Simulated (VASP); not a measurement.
Level of theory: LDA (Ceperley-Alder, Perdew-Zunger), VASP's LDA PAW potentials (set 64) (plane waves; VASP).

VASP ran on this input.

### KPOINTS_OPT
```
k-points along high-symmetry lines
15
Line-mode
Reciprocal
  0.000000   0.000000   0.000000 ! GAMMA
  0.500000   0.500000   0.000000 ! S

  0.000000   0.000000   0.000000 ! GAMMA
  0.000000   0.000000   0.500000 ! Z

  0.000000   0.000000   0.000000 ! GAMMA
  0.500000   0.000000   0.000000 ! X

  0.000000   0.000000   0.000000 ! GAMMA
  0.000000   0.500000   0.000000 ! Y

  0.000000   0.000000   0.000000 ! GAMMA
  0.500000   0.000000   0.500000 ! U

  0.000000   0.000000   0.000000 ! GAMMA
  0.000000   0.500000   0.500000 ! T

  0.500000   0.500000   0.000000 ! S
  0.500000   0.500000   0.500000 ! R

  0.000000   0.000000   0.500000 ! Z
  0.500000   0.500000   0.500000 ! R
```

**INCAR**
```
! general
SYSTEM = SiC
PREC   = Accurate
ENCUT  = 520
LREAL  = F
LASPH  = T

! electronic loop
EDIFF  = 1E-6
NELM   = 100
ALGO   = Normal

! smearing
ISMEAR = 0
SIGMA  = 0.05

! ions
ISIF   = 2

! output
LWAVE  = T
LCHARG = F
LORBIT = 11
```

**POSCAR**
```
SiC
1
    3.1251902168     0.0000000000     0.0000000000
    0.0000000000     3.1251902168     0.0000000000
    0.0000000000     0.0000000000     4.2655625948
Si C
2 2
Direct
  0.0000000000   0.0000000000   0.0000000000
  0.5000000000   0.5000000000   0.5000000000
  0.5000000000   0.0000000000   0.2500000000
  0.0000000000   0.5000000000   0.7500000000
```

### KPOINTS
```
kpoints
0
G
 7 7 5
0 0 0
```

POTCAR, in this order: Si C (LDA.64 set). Program: vasp_std.

The run wrote:

**OUTCAR**
```
 ion  position               nearest neighbor table
   1  0.000  0.000  0.000-   3 1.89   4 1.89   4 1.89   3 1.89   2 3.07   2 3.07   2 3.07   2 3.07
                             2 3.07   2 3.07   2 3.07   2 3.07
   2  0.500  0.500  0.500-   3 1.89   4 1.89   3 1.89   4 1.89   1 3.07   1 3.07   1 3.07   1 3.07
                             1 3.07   1 3.07   1 3.07   1 3.07
   3  0.500  0.000  0.250-   1 1.89   2 1.89   2 1.89   1 1.89
   4  0.000  0.500  0.750-   1 1.89   2 1.89   1 1.89   2 1.89
  LATTYP: Found a simple tetragonal cell.
 ALAT       =     3.1251902168
 C/A-ratio  =     1.3648969499
 Subroutine PRICEL returns following result:
  LATTYP: Found a body centered tetragonal cell.
 ALAT       =     3.1251902168
 C/A-ratio  =     1.3648969499
 Subroutine GETGRP returns: Found  8 space group operations
The static configuration has the point symmetry D_2d.
The dynamic configuration has the point symmetry D_2d.
 Subroutine INISYM returns: Found  8 space group operations
 Subroutine IBZKPT returns following result:
 Found     30 irreducible k-points:

 Following reciprocal coordinates:
            Coordinates               Weight
  0.000000  0.000000  0.000000      1.000000
  0.142857  0.000000  0.000000      4.000000
  0.285714  0.000000  0.000000      4.000000
  0.428571  0.000000  0.000000      4.000000
  0.142857  0.142857  0.000000      4.000000
  0.285714  0.142857  0.000000      8.000000
  0.428571  0.142857  0.000000      8.000000
  0.285714  0.285714  0.000000      4.000000
  0.428571  0.285714  0.000000      8.000000
  0.428571  0.428571  0.000000      4.000000
  0.000000  0.000000  0.200000      2.000000
  0.142857  0.000000  0.200000      8.000000
  0.285714  0.000000  0.200000      8.000000
  0.428571  0.000000  0.200000      8.000000
  0.142857  0.142857  0.200000      8.000000
  0.285714  0.142857  0.200000     16.000000
  0.428571  0.142857  0.200000     16.000000
...
```

OSZICAR:
```
       N       E                     dE             d eps       ncg     rms          rms(c)
DAV:   1     0.333805750670E+02    0.33381E+02   -0.73672E+03   720   0.116E+03
DAV:   2    -0.343278391745E+02   -0.67708E+02   -0.62877E+02  1092   0.188E+02
DAV:   3    -0.372316038166E+02   -0.29038E+01   -0.28901E+01   932   0.392E+01
DAV:   4    -0.372653017983E+02   -0.33698E-01   -0.33669E-01   916   0.501E+00
DAV:   5    -0.372659235317E+02   -0.62173E-03   -0.62154E-03   916   0.628E-01    0.127E+01
DAV:   6    -0.333943347034E+02    0.38716E+01   -0.11627E+01   892   0.217E+01    0.583E+00
DAV:   7    -0.332815290217E+02    0.11281E+00   -0.10393E+00   920   0.682E+00    0.241E+00
DAV:   8    -0.332433398174E+02    0.38189E-01   -0.66326E-02   844   0.182E+00    0.638E-01
DAV:   9    -0.332391378174E+02    0.42020E-02   -0.86736E-03   916   0.681E-01    0.127E-01
DAV:  10    -0.332391844808E+02   -0.46663E-04   -0.53166E-04   880   0.181E-01    0.671E-02
DAV:  11    -0.332391852917E+02   -0.81086E-06   -0.21292E-05   916   0.429E-02    0.184E-02
DAV:  12    -0.332391839536E+02    0.13380E-05   -0.28423E-06   808   0.110E-02    0.613E-03
DAV:  13    -0.332391838710E+02    0.82654E-07   -0.74162E-07   544   0.544E-03
   1 F= -.33239184E+02 E0= -.33239184E+02  d E =-.135950E-12
       N       E                     dE             ncg
       N       E                     dE             ncg
       N       E                     dE             ncg
       N       E                     dE             ncg
```

File OUTCAR:
```
------------------------ aborting loop because EDIFF is reached ----------------------------------------
  FORCE on cell =-STRESS in cart. coord.  units (eV):
  Direction    XX          YY          ZZ          XY          YZ          ZX
  --------------------------------------------------------------------------------------
  Total       -2.1722043     -2.1722043      0.0360930      0.0000000      0.0000000      0.0000000
  in kB      -83.5376050    -83.5376050      1.3880471      0.0000000      0.0000000      0.0000000
  external PRESSURE =     -55.2290543 kB  Pullay stress =       0.0000000 kB
  volume of cell :       41.66
      direct lattice vectors                 reciprocal lattice vectors
     3.125190217  0.000000000  0.000000000     0.319980523  0.000000000  0.000000000
     0.000000000  3.125190217  0.000000000     0.000000000  0.319980523  0.000000000
     0.000000000  0.000000000  4.265562595     0.000000000  0.000000000  0.234435664
  FREE ENERGIE OF THE ION-ELECTRON SYSTEM (eV)
  ---------------------------------------------------
  free  energy   TOTEN  =       -33.2391838710 eV

  energy  without entropy=      -33.2391838710  energy(sigma->0) =      -33.23918387

 total charge

# of ion       s       p       d       tot
------------------------------------------
    1        0.712   0.977   0.000   1.689
    2        0.712   0.977   0.000   1.689
    3        0.827   1.703   0.000   2.530
    4        0.827   1.703   0.000   2.530
--------------------------------------------------
tot          3.078   5.360   0.000   8.438
```
(Selected blocks of OUTCAR.)

The compound is SiC in the zinc blende structure. This cell is a film held at an in-plane strain of +2 % and +2 %.
